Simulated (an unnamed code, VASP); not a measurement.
## Zr2CF2: VASP beside the unnamed code

One calculation is typed for both programs; each brings its own data sets. How far apart do they land? The cell is taken from a series of runs on this material, whose earlier steps may have relaxed, scaled, displaced or heated it; both programs get it as it stands.

Main program and level: unnamed code; plane waves, with VASP 6.6.1 beside it; PBE.

**1. The starting structure**

The cell holds 5 atoms: 1 C, 2 Zr and 2 F. Cell: a = 3.304 Å, b = 3.304 Å, c = 33.200 Å, α = 90.0°, β = 90.0°, γ = 120.0°. Vacuum lies along c.

**2. The unnamed code: zone-centre phonons, PBE**

The unnamed code runs on its default PAW (the set named soft_2) files.

Second derivatives magnify differences that forces hide, and they need a tight electronic threshold.

File input.yaml:

```yaml
crystal:
  lattice:
    - [3.3040257097, 0.0, 0.0]
    - [-1.6520128549, 2.8613701994, 0.0]
    - [0.0, 0.0, 33.2]
  atoms:
    - { symbol: C, position: [0.0, 0.0, 0.3012048193] }
    - { symbol: Zr, position: [0.3333333333, 0.6666666667, 0.3382742812] }
    - { symbol: Zr, position: [0.6666666667, 0.3333333333, 0.2641353574] }
    - { symbol: F, position: [0.6666666667, 0.3333333333, 0.3783852582] }
    - { symbol: F, position: [0.3333333333, 0.6666666667, 0.2240243804] }
  periodic: [true, true, false]
kpoints:
  mp_grid: { grid: [12, 12, 1] }
hamiltonian:
  xc: pbe
scf:
  occupations: { method: methfessel_paxton, width: 0.15 }
output:
  eigenvalues: true
phonons:
  method: dfpt
```

Command:

```console
dft run input.yaml --threads 8 --pin off --max-ram 14336MiB --backend cpu --events-out ev --progress --plain --runs-dir out
```

Numbers of over 12 decimals in the logs are rounded to 6 here.

What it wrote:

```text
Warning: crystal.symmetry: narrowed to the stabiliser of the run's FFT grids — unitary ops 12 → 6. A phonons.method: dfpt run fills in the rows of the dynamical matrix that it does not solve by its symmetry operations, which is exact only for operations that map its FFT grids onto themselves: filled in by any other, the frequencies could depend on the order in which like atoms are typed, or, by more than the grids' own error, on where the crystal sits among the grids' points. Excluded: 6 operations. The run can therefore solve more perturbations, solve them on more k-points, or both, and cost more. [rest of the remark cut]
Engine: dft, x86_64-unknown-linux-gnu
Pseudopotentials: kind: paw
Pseudopotential: C, paw, valence charge 4, recommended cutoff 420 eV (normal), C.paw
Pseudopotential: Zr, paw, valence charge 12, recommended cutoff 420 eV (normal), Zr.paw
Pseudopotential: F, paw, valence charge 7, recommended cutoff 420 eV (normal), F.paw
Functional definition: PBE
  parameter kappa = 0.804
  parameter beta = 0.066725
  exchange = pbe_x(kappa = kappa, mu = beta*pi^2/3)
  correlation = pbe_c(beta = beta)
Crystal: 5 atoms, lattice volume = 313.874 Å³
Basis set: ecut = 420 eV, 6243 PW (Γ), exchange–correlation on 48×48×450 points (8 copies of the dense FFT grid, shifted against one another)
Bands: 26, of which v1, the nominal top of the filled ones, is band 21 counted from 1 (20 counted from 0)
Symmetry: 12 space group operations
k-points: 43 of 144 (irreducible under 2 space group operations, time reversal used)
Non-local potential: C, projectors of the file, l = 0: 2, l = 1: 2, l = 2: 1
Non-local potential: Zr, projectors of the file, l = 0: 3, l = 1: 2, l = 2: 2, l = 3: 2
Non-local potential: F, projectors of the file, l = 0: 2, l = 1: 2, l = 2: 1
PAW form: soft (Blöchl's): semilocal exchange-correlation on the pseudo side does not see the compensation charge
PAW one-centre angular grid: C, 110 points (default); XC on 64 Gauss nodes
PAW one-centre angular grid: Zr, 590 points (default); XC on 64 Gauss nodes
PAW one-centre angular grid: F, 110 points (default); XC on 64 Gauss nodes
Initial density: superposition of atomic densities (neutral atoms: chi_scale 0, normalization atom), corrected by the library's trained network
Initial wavefunctions: pseudopotential atomic-orbital guess
Functional: x = pbe(κ = 0.804, μ = 0.219515), c = pbe(β = 0.066725)
SCF iter   1: F=—  HF=-10241.081504 eV  |F-HF|=—  |Δ(HF+E_count)|=         —  Δρ=2.94e-3  dr2=2.46e-2  ethr=1.77e-3  ⟨swp⟩=9.3  Hψ=7440  notcnv=0
preconditioner: auto → LDOS  [metal: Δε(μ)=0.068 eV  Ē_g=8.294 eV  σ=0.150 eV  W_gap=0.35  n_scr=20 (ndim 8)  ℏωp=9.8 eV  f_vac=0.767  D(μ)=1.51/eV (n_scr^D=8)  β→1.0]
SCF iter   2: F=—  HF=-10241.081413 eV  |F-HF|=—  |Δ(HF+E_count)|=   9.14e-5  S|Δr|=    0.00e0  Δρ=2.96e-3  dr2=1.80e-2  ethr=5.86e-5  ⟨swp⟩=3.9  Hψ=3172  notcnv=0  defer=7
SCF iter   3: F=—  HF=-10241.076682 eV  |F-HF|=—  |Δ(HF+E_count)|=   4.73e-3  S|Δr|=    0.00e0  Δρ=4.16e-4  dr2=5.21e-4  ethr=4.28e-5  ⟨swp⟩=2.6  Hψ=2010  notcnv=0  defer=8
SCF iter   4: F=—  HF=-10241.076613 eV  |F-HF|=—  |Δ(HF+E_count)|=   6.92e-5  S|Δr|=    0.00e0  Δρ=7.35e-5  dr2=1.43e-5  ethr=1.24e-6  ⟨swp⟩=4.0  Hψ=2605  notcnv=0  defer=8
SCF iter   5: F=—  HF=-10241.076624 eV  |F-HF|=—  |Δ(HF+E_count)|=   1.07e-5  S|Δr|=    0.00e0  Δρ=3.31e-5  dr2=3.29e-6  ethr=3.40e-8  ⟨swp⟩=3.1  Hψ=2411  notcnv=0  defer=8
SCF iter   6: F=—  HF=-10241.076450 eV  |F-HF|=—  |Δ(HF+E_count)|=   1.73e-4  S|Δr|=    0.00e0  Δρ=7.94e-6  dr2=2.02e-7  ethr=7.84e-9  ⟨swp⟩=2.8  Hψ=2016  notcnv=0  defer=5
SCF iter   7: F=—  HF=-10241.076451 eV  |F-HF|=—  |Δ(HF+E_count)|=   5.10e-7  S|Δr|=    0.00e0  Δρ=2.79e-6  dr2=3.75e-8  ethr=4.81e-10  ⟨swp⟩=3.3  Hψ=2510  notcnv=0  defer=4
SCF iter   8: F=—  HF=-10241.076451 eV  |F-HF|=—  |Δ(HF+E_count)|=   1.23e-8  S|Δr|=    0.00e0  Δρ=8.86e-7  dr2=1.51e-9  ethr=8.92e-11  ⟨swp⟩=3.2  Hψ=2453  notcnv=0  defer=2
SCF iter   9: F=—  HF=-10241.076451 eV  |F-HF|=—  |Δ(HF+E_count)|=   1.80e-8  S|Δr|=    0.00e0  Δρ=1.47e-7  dr2=3.54e-11  ethr=3.60e-12  ⟨swp⟩=3.8  Hψ=2773  notcnv=0  defer=1
SCF iter  10: F=-10241.076451 eV  HF=-10241.076451 eV  |F-HF|=5.46e-11  |Δ(HF+E_count)|=   1.61e-9  S|Δr|=    0.00e0  Δρ=3.29e-8  dr2=2.24e-12  ethr=1.00e-12  ⟨swp⟩=16.2  Hψ=8879  notcnv=0
SCF 1 converged in 10 iterations: F = -10241.076451 eV  dr2 = 2.24e-12
  greatest PAW one-centre occupation: 0.996 electrons in one spin orbital (limit 2), on the Zr atom at site 2 (counted from 0), in its partial waves of l = 0
DFPT response loops at Γ: preconditioner auto → none (partly filled bands, converged f_vac=0.770); β = 0.50; Broyden in place of MSR1
SCF converged after 10 iterations
Stability not checked: this state was not tested for a lower state beside it, because cold or Methfessel-Paxton smearing, or corrected tetrahedra, fill the levels in a way that the test cannot read (fill_not_monotonic; see scf.lower_state_search)
Free energy (F): -10241.076451 eV
Harris-Foulkes:  -10241.076451 eV  (|F-HF|=5.46e-11)
Internal energy: -10241.076278 eV  (E = F + TS)
E sigma→0 (E₀):  -10241.076407 eV
Entropy (-TS):   -0.000173 eV (-0.035 meV/atom)
Fermi energy:    -3.990922 eV
--- Per-component energies (eV) ---
  E_band       = -927.403352
  E_kinetic    = 1172.121362
  E_local      = -107402.425114  (includes V_loc(G=0)·N_el)
  E_nonlocal   = 330.854320
  E_hartree    = 52959.827723
  E_xc         = -534.140369
  E_vxc        = -650.184203  (∫ρ·V_xc dr)
  E_paw        = -6406.816385  (= ΣΔE_a)
  E_vpaw       = -297.429295  (= ΣTr[D̂ρ^β])
  E_aug_tail   = 0.004130  (compensation charges beyond the density's cutoff)
  E_ewald      = 49639.498054
  E_smearing   = -0.000173  (= −TS)
  E_closure    = -0.000000  (closes the sum)
  Σ components = -10241.076451   (vs F -10241.076451, Δ=0.00e0)
--- Band table (eV; the first three rows and the last of 43) ---
  k-point 0: bands = [... 17 lower, -8.2383, -7.0476, -7.0476, -3.8208, -3.8208, -3.5304, -2.1224, -1.7516, ... 1 higher]
  k-point 1: bands = [... 17 lower, -8.1691, -7.2344, -7.0638, -4.0659, -3.6753, -3.4712, -1.9677, -1.8433, ... 1 higher]
  k-point 2: bands = [... 17 lower, -8.0096, -7.6175, -7.0895, -4.6081, -3.2598, -3.2569, -1.9850, -1.9017, ... 1 higher]
  k-point 42: bands = [... 17 lower, -8.1588, -7.7934, -7.4087, -3.9868, -3.9394, -1.4357, -1.3508, -1.2166, ... 1 higher]
--- Phonons (Γ-DFPT): 10 representative perturbations + reference, on 43 of 144 k-points (Σ response iterations 48) ---
  ASR residual: 4.401e-5 → 0.000e0 eV/Å²; symmetrization residual: 1.043e-5 eV/Å²
  The last average, over the group as it would stand without the narrowing to the FFT grids, took up to 1.071e-6 eV/Å² of the zone centre's force constants
  ASR residual per site (eV/Å²): 4.40e-5 1.13e-5 1.26e-5 3.11e-5 3.04e-5
  Γ frequencies (cm⁻¹): 0.00 0.00 0.00 162.33 162.33 214.18 214.18 228.58 228.58 233.84 393.37 407.94 582.20 624.99 624.99
  non-analytic LO–TO correction: not included (Born effective charges unavailable; polar crystals: no LO–TO splitting at Γ)
```

The job ended after 69 s (8 threads of Intel Xeon 6975P-C (Granite Rapids), shared host).

**3. VASP: zone-centre phonons, PBE**

The same cell, functional, mesh and smearing now go to VASP, with its own data sets.

Lines of VASP's logs that name or quote its potential files are left out.

File INCAR:

```
SYSTEM = Zr2CF2
PREC = Accurate
ENCUT = 600
EDIFF = 1E-08
NELM = 120
ISMEAR = 1
SIGMA = 0.15
LREAL = .FALSE.
ALGO = Normal
GGA = PE
NBANDS = 27
LASPH = .TRUE.
LORBIT = 11
LWAVE = .FALSE.
LCHARG = .FALSE.
ISIF = 2
IBRION = 8
GGA_COMPAT = .FALSE.
NELMDL = -8
KPAR = 2
```

File POSCAR:

```
Zr2CF2
1.0
    3.3040257097      0.0000000000      0.0000000000
   -1.6520128549      2.8613701994      0.0000000000
    0.0000000000      0.0000000000     33.2000000000
C Zr F
1 2 2
Direct
    0.0000000000      0.0000000000      0.3012048193
    0.3333333333      0.6666666667      0.3382742812
    0.6666666667      0.3333333333      0.2641353574
    0.6666666667      0.3333333333      0.3783852582
    0.3333333333      0.6666666667      0.2240243804
```

File KPOINTS:

```
Automatic mesh
0
Gamma
12 12 1
0 0 0
```

Potentials, in the order of the species: C, Zr_sv and F (PBE family, release 64).

Command:

```console
mpirun -np 2 vasp_std
```

What it wrote:

```text
[banner, memory and clock lines left out]
running    2 mpi-ranks, on    1 nodes
 distrk:  each k-point on    1 cores,    2 groups
 distr:  one band on    1 cores,    1 groups

 POSCAR found type information on POSCAR C ZrF
 POSCAR found :  3 types and       5 ions
 LDA part: xc-table for (Slater+PW92), standard interpolation
 POSCAR, INCAR and KPOINTS ok, starting setup
 FFT: planning ... GRIDC
 FFT: planning ... GRID_SOFT
 FFT: planning ... GRID
 WAVECAR not read
 entering main loop
       N       E                     dE             d eps       ncg     rms          rms(c)
DAV:   1     0.476814757019E+03    0.47681E+03   -0.21092E+04  1202   0.139E+03
DAV:   2     0.574320718847E+01   -0.47107E+03   -0.46437E+03  1360   0.365E+02
DAV:   3    -0.459236707013E+02   -0.51667E+02   -0.51354E+02  1484   0.119E+02
DAV:   4    -0.487056361528E+02   -0.27820E+01   -0.27728E+01  1648   0.258E+01
DAV:   5    -0.488445773868E+02   -0.13894E+00   -0.13892E+00  1588   0.385E+00
DAV:   6    -0.488460649598E+02   -0.14876E-02   -0.14875E-02  1540   0.527E-01
DAV:   7    -0.488461116728E+02   -0.46713E-04   -0.46712E-04  1540   0.732E-02
DAV:   8    -0.488461127360E+02   -0.10632E-05   -0.10628E-05  1588   0.121E-02    0.286E+01
DAV:   9    -0.412505691571E+02    0.75955E+01   -0.45387E+01  1150   0.348E+01    0.103E+01
DAV:  10    -0.412622134255E+02   -0.11644E-01   -0.26996E+00  1491   0.955E+00    0.469E+00
DAV:  11    -0.412225473234E+02    0.39666E-01   -0.28076E-01  1339   0.270E+00    0.773E-01
DAV:  12    -0.412106864858E+02    0.11861E-01   -0.87739E-02  1348   0.110E+00    0.403E-01
DAV:  13    -0.412056489736E+02    0.50375E-02   -0.74461E-03  1417   0.591E-01    0.156E-01
DAV:  14    -0.412029755468E+02    0.26734E-02   -0.39900E-03  1513   0.359E-01    0.876E-02
[...]
DAV:  23    -0.412044330532E+02   -0.12865E-04   -0.29243E-07  1209   0.189E-03    0.561E-04
DAV:  24    -0.412044393727E+02   -0.63195E-05   -0.13386E-07  1161   0.123E-03    0.251E-04
DAV:  25    -0.412044413353E+02   -0.19626E-05   -0.33977E-08  1198   0.693E-04    0.835E-05
DAV:  26    -0.412044417688E+02   -0.43344E-06    0.37906E-09  1020   0.255E-04    0.299E-05
DAV:  27    -0.412044418706E+02   -0.10186E-06    0.67837E-09   945   0.128E-04    0.160E-05
DAV:  28    -0.412044418966E+02   -0.25962E-07    0.75547E-09   869   0.675E-05    0.575E-06
DAV:  29    -0.412044419177E+02   -0.21123E-07    0.76810E-09   801   0.507E-05    0.484E-06
DAV:  30    -0.412044419249E+02   -0.71841E-08    0.77306E-09   736   0.272E-05
   1 F= -.41204442E+02 E0= -.41204371E+02  d E =-.212803E-03
 Linear response reoptimize wavefunctions to high precision
DAV:   1    -0.412044419310E+02   -0.61491E-08    0.77536E-09   808   0.192E-05
DAV:   2    -0.412044419310E+02    0.18190E-10    0.77389E-09   691   0.852E-06
DAV:   3    -0.412044419310E+02    0.29104E-10    0.77574E-09   648   0.489E-06
 Linear response DOF=           6
 Linear response progress:
  Degree of freedom:   1/  6
       N       E                     dE             d eps       ncg     rms          rms(c)
RMM:   1    -0.126511692848E+00   -0.12651E+00   -0.13189E-02  5384   0.125E+00
RMM:   2    -0.118879594509E+00    0.76321E-02   -0.11833E-02  4731   0.303E-01    0.204E-01
RMM:   3    -0.119407956670E+00   -0.52836E-03   -0.21422E-03  4767   0.153E-01    0.105E-01
RMM:   4    -0.120382868571E+00   -0.97491E-03   -0.12439E-03  4615   0.115E-01    0.199E-02
RMM:   5    -0.120391769085E+00   -0.89005E-05   -0.32535E-04  5355   0.423E-02    0.755E-03
RMM:   6    -0.120416747342E+00   -0.24978E-04   -0.68000E-05  5669   0.179E-02    0.427E-03
RMM:   7    -0.120392072796E+00    0.24675E-04   -0.15033E-05  5589   0.936E-03    0.224E-03
RMM:   8    -0.120413194285E+00   -0.21121E-04   -0.31152E-05  5621   0.590E-03    0.618E-04
RMM:   9    -0.120415422265E+00   -0.22280E-05   -0.83430E-06  6001   0.312E-03    0.285E-04
RMM:  10    -0.120416561751E+00   -0.11395E-05   -0.79001E-06  5914   0.173E-03    0.819E-05
RMM:  11    -0.120417306657E+00   -0.74491E-06   -0.14019E-06  5980   0.100E-03    0.731E-05
RMM:  12    -0.120418161177E+00   -0.85452E-06   -0.25475E-06  5658   0.674E-04    0.179E-04
RMM:  13    -0.120417195890E+00    0.96529E-06   -0.52322E-07  5538   0.494E-04    0.112E-04
[...]
RMM:  18    -0.640217162786E+00   -0.72115E-06   -0.56223E-06 10123   0.841E-04    0.136E-04
RMM:  19    -0.640216779734E+00    0.38305E-06   -0.47147E-06 10413   0.716E-04    0.170E-04
RMM:  20    -0.640219107653E+00   -0.23279E-05   -0.39195E-06  8793   0.691E-04    0.752E-05
RMM:  21    -0.640219440216E+00   -0.33256E-06   -0.32369E-06  9997   0.550E-04    0.745E-05
RMM:  22    -0.640220425124E+00   -0.98491E-06   -0.27343E-06  9080   0.500E-04    0.371E-05
RMM:  23    -0.640220642360E+00   -0.21724E-06   -0.22966E-06 10052   0.430E-04    0.359E-05
RMM:  24    -0.640220631664E+00    0.10696E-07   -0.19562E-06 10482   0.383E-04    0.409E-05
RMM:  25    -0.640221325606E+00   -0.69394E-06   -0.17119E-06  8931   0.370E-04    0.241E-05
RMM:  26    -0.640221399308E+00   -0.73702E-07   -0.14365E-06  9973   0.328E-04    0.249E-05
RMM:  27    -0.640221369081E+00    0.30227E-07   -0.12316E-06 10212   0.303E-04    0.279E-05
RMM:  28    -0.640221588910E+00   -0.21983E-06   -0.10814E-06  9132   0.291E-04    0.258E-05
 first order change of Fermi-energy  -0.13010E-03
 force on displaced ion       2 direction 1 : -10.332   0.026  -0.005
 Linear response progress:
  Degree of freedom:   4/  6
       N       E                     dE             d eps       ncg     rms          rms(c)
RMM:   1    -0.915344476065E+00   -0.91534E+00    0.19608E+00  1219   0.106E+01
RMM:   2    -0.868350420196E+00    0.46994E-01   -0.20308E-01  1693   0.227E+00    0.259E-01
RMM:   3    -0.870067807183E+00   -0.17174E-02   -0.47949E-02  2141   0.784E-01    0.158E-01
RMM:   4    -0.873430017662E+00   -0.33622E-02   -0.13022E-02  2352   0.336E-01    0.840E-02
RMM:   5    -0.873951540606E+00   -0.52152E-03   -0.20616E-03  2482   0.139E-01    0.675E-02
RMM:   6    -0.873938809368E+00    0.12731E-04   -0.38227E-04  2375   0.769E-02    0.303E-02
RMM:   7    -0.873993774558E+00   -0.54965E-04   -0.33648E-04  2460   0.501E-02    0.723E-03
RMM:   8    -0.873962546294E+00    0.31228E-04   -0.29977E-04  2561   0.248E-02    0.419E-03
RMM:   9    -0.873905345939E+00    0.57200E-04   -0.16887E-04  2508   0.152E-02    0.298E-03
RMM:  10    -0.873897975894E+00    0.73700E-05   -0.11042E-04  2517   0.987E-03    0.148E-03
RMM:  11    -0.873912262293E+00   -0.14286E-04   -0.14166E-04  2558   0.663E-03    0.771E-04
RMM:  12    -0.873894733905E+00    0.17528E-04   -0.13856E-04  2558   0.495E-03    0.647E-04
RMM:  13    -0.873877600143E+00    0.17134E-04   -0.12020E-04  2556   0.374E-03    0.423E-04
RMM:  14    -0.873871725449E+00    0.58747E-05   -0.62016E-05  2630   0.245E-03    0.292E-04
[...]
RMM:  31    -0.873865545762E+00   -0.42088E-08   -0.82230E-06  2636   0.266E-04    0.731E-07
RMM:  32    -0.873865532284E+00    0.13478E-07   -0.78525E-06  2625   0.264E-04    0.320E-07
RMM:  33    -0.873865529310E+00    0.29745E-08   -0.80552E-06  2533   0.262E-04    0.728E-07
RMM:  34    -0.873865531111E+00   -0.18017E-08   -0.78179E-06  2482   0.261E-04    0.606E-07
RMM:  35    -0.873865522918E+00    0.81932E-08   -0.79443E-06  2435   0.259E-04    0.101E-06
RMM:  36    -0.873865525835E+00   -0.29169E-08   -0.78093E-06  2414   0.259E-04    0.110E-06
RMM:  37    -0.873865520640E+00    0.51946E-08   -0.78540E-06  2375   0.258E-04    0.124E-06
RMM:  38    -0.873865519876E+00    0.76408E-09   -0.77161E-06  2389   0.258E-04    0.116E-06
 first order change of Fermi-energy   0.49690E+01
 force on displaced ion       2 direction 3 :   0.000  -0.000 -23.335
 Linear response progress:
  Degree of freedom:   5/  6
       N       E                     dE             d eps       ncg     rms          rms(c)
RMM:   1    -0.536026172883E+00   -0.53603E+00    0.55376E-01  8062   0.350E+00
RMM:   2    -0.525084629189E+00    0.10942E-01   -0.18675E-02  6662   0.677E-01    0.109E-01
RMM:   3    -0.526619093915E+00   -0.15345E-02   -0.38660E-03  8277   0.207E-01    0.635E-02
RMM:   4    -0.527935862615E+00   -0.13168E-02   -0.59826E-04  8241   0.946E-02    0.216E-02
RMM:   5    -0.528399483205E+00   -0.46362E-03   -0.23223E-04  9083   0.459E-02    0.670E-03
RMM:   6    -0.528389861310E+00    0.96219E-05   -0.32124E-05  9438   0.181E-02    0.211E-03
RMM:   7    -0.528376314352E+00    0.13547E-04   -0.10621E-05  9952   0.848E-03    0.129E-03
RMM:   8    -0.528375656353E+00    0.65800E-06   -0.68508E-07 10133   0.432E-03    0.540E-04
RMM:   9    -0.528381473373E+00   -0.58170E-05   -0.35574E-07 10402   0.229E-03    0.185E-04
RMM:  10    -0.528381626274E+00   -0.15290E-06   -0.13661E-07 10497   0.124E-03    0.106E-04
RMM:  11    -0.528381646168E+00   -0.19894E-07    0.22061E-07 10623   0.733E-04    0.471E-05
RMM:  12    -0.528381512552E+00    0.13362E-06   -0.34498E-07 10586   0.472E-04    0.301E-05
RMM:  13    -0.528381681589E+00   -0.16904E-06    0.21913E-08 10416   0.334E-04    0.106E-05
RMM:  14    -0.528381696486E+00   -0.14897E-07   -0.91980E-08 10648   0.255E-04    0.841E-06
RMM:  15    -0.528381679530E+00    0.16956E-07    0.28692E-08 10258   0.207E-04    0.590E-06
RMM:  16    -0.528381666532E+00    0.12997E-07   -0.39375E-08 10637   0.179E-04    0.309E-06
RMM:  17    -0.528381669648E+00   -0.31153E-08    0.43131E-09 10230   0.161E-04    0.196E-06
 first order change of Fermi-energy   0.51011E-04
 force on displaced ion       4 direction 1 :  -3.091  -0.002   0.012
 Linear response progress:
  Degree of freedom:   6/  6
       N       E                     dE             d eps       ncg     rms          rms(c)
RMM:   1    -0.578432323042E+00   -0.57843E+00    0.53785E-01  1978   0.349E+00
RMM:   2    -0.566255424662E+00    0.12177E-01   -0.20335E-02  1679   0.699E-01    0.181E-01
RMM:   3    -0.567421536574E+00   -0.11661E-02   -0.30975E-03  1976   0.209E-01    0.101E-01
RMM:   4    -0.568334680065E+00   -0.91314E-03   -0.70307E-04  1862   0.120E-01    0.516E-02
RMM:   5    -0.568647126547E+00   -0.31245E-03   -0.24720E-04  2120   0.632E-02    0.141E-02
RMM:   6    -0.568537064556E+00    0.11006E-03   -0.40283E-05  2278   0.285E-02    0.850E-03
RMM:   7    -0.568393730860E+00    0.14333E-03    0.52628E-06  2313   0.141E-02    0.362E-03
RMM:   8    -0.568315360766E+00    0.78370E-04    0.15751E-07  2362   0.838E-03    0.196E-03
RMM:   9    -0.568288309175E+00    0.27052E-04   -0.26083E-05  2450   0.512E-03    0.118E-03
RMM:  10    -0.568264284685E+00    0.24024E-04    0.27283E-05  2350   0.471E-03    0.743E-04
RMM:  11    -0.568244055479E+00    0.20229E-04   -0.55994E-05  2459   0.352E-03    0.414E-04
RMM:  12    -0.568234841806E+00    0.92137E-05   -0.44573E-05  2537   0.197E-03    0.264E-04
RMM:  13    -0.568229712486E+00    0.51293E-05   -0.16962E-05  2513   0.148E-03    0.132E-04
RMM:  14    -0.568228879129E+00    0.83336E-06   -0.13582E-05  2552   0.883E-04    0.825E-05
[...]
RMM:  24    -0.568227836426E+00    0.15399E-08   -0.16581E-06  2511   0.125E-04    0.741E-07
RMM:  25    -0.568227838921E+00   -0.24947E-08   -0.14674E-06  2566   0.121E-04    0.585E-07
RMM:  26    -0.568227840560E+00   -0.16393E-08   -0.14907E-06  2440   0.120E-04    0.309E-07
RMM:  27    -0.568227840802E+00   -0.24181E-09   -0.15830E-06  2407   0.119E-04    0.146E-07
RMM:  28    -0.568227840552E+00    0.24999E-09   -0.15732E-06  2311   0.119E-04    0.129E-07
RMM:  29    -0.568227841506E+00   -0.95378E-09   -0.15899E-06  2192   0.118E-04    0.113E-07
RMM:  30    -0.568227841491E+00    0.15252E-10   -0.15673E-06  2107   0.118E-04    0.103E-07
RMM:  31    -0.568227841449E+00    0.41764E-10   -0.15791E-06  2112   0.118E-04    0.840E-08
 first order change of Fermi-energy  -0.31710E+01
 force on displaced ion       4 direction 3 :   0.000   0.000  -9.065
 Linear response finished
```

(Continued in part 2 of 2.)

[Lines on the potential files, build, host, timing and source positions are cut from VASP's logs without a mark.]

[Logs are printed without paths, hosts, clocks, repeated set-up lines and the standing remarks that a program may print on its own settings, such as how far it seeks lower states.]

[Hosts, paths, dates, database ids (printed as entryN), source tags and the programs' standing remarks are cut or masked in the printed files.]

[VASP runs that did not converge can be left out without a line of their own.]
